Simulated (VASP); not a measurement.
Elastic constants (GPa) of a crystal from PBE GGA, VASP's PBE PAW potentials (set 64) run with VASP:

```tsv
	xx	yy	zz	yz	xz	xy
xx	36.4	12.0	12.0	0.0	0.0	0.0
yy	12.0	36.4	12.0	0.0	0.0	0.0
zz	12.0	12.0	36.4	0.0	0.0	0.0
yz	0.0	0.0	0.0	5.6	0.0	0.0
xz	0.0	0.0	0.0	0.0	5.6	0.0
xy	0.0	0.0	0.0	0.0	0.0	5.6
```

Q: Work out the Voigt, Reuss and Hill moduli, Young's modulus and Poisson's ratio.

A: All eigenvalues are positive (smallest 5.6 GPa), so the crystal is stable. K_V = (C11+C22+C33+2(C12+C13+C23))/9 = (109.2 + 2×36.0)/9 = 20.1 GPa; G_V = (109.2 − 36.0 + 3×16.8)/15 = 8.2 GPa. From the compliances, K_R = 20.1 GPa and G_R = 7.1 GPa. Hill: K = 20.1 GPa, G = 7.7 GPa, E = 9KG/(3K+G) = 20.5 GPa, ν = (3K−2G)/(2(3K+G)) = 0.331. K/G = 2.62, above Pugh's 1.75; universal anisotropy A^U = 0.77.

Q: With a density of 7.13 g/cm³, what are the mean sound speeds?

A: v_l = √((K+4G/3)/ρ) = 2.06 km/s and v_t = √(G/ρ) = 1.04 km/s. The crystal is TlBr (CsCl type), cubic.

The compound is TlBr in the CsCl type structure. It was relaxed first.
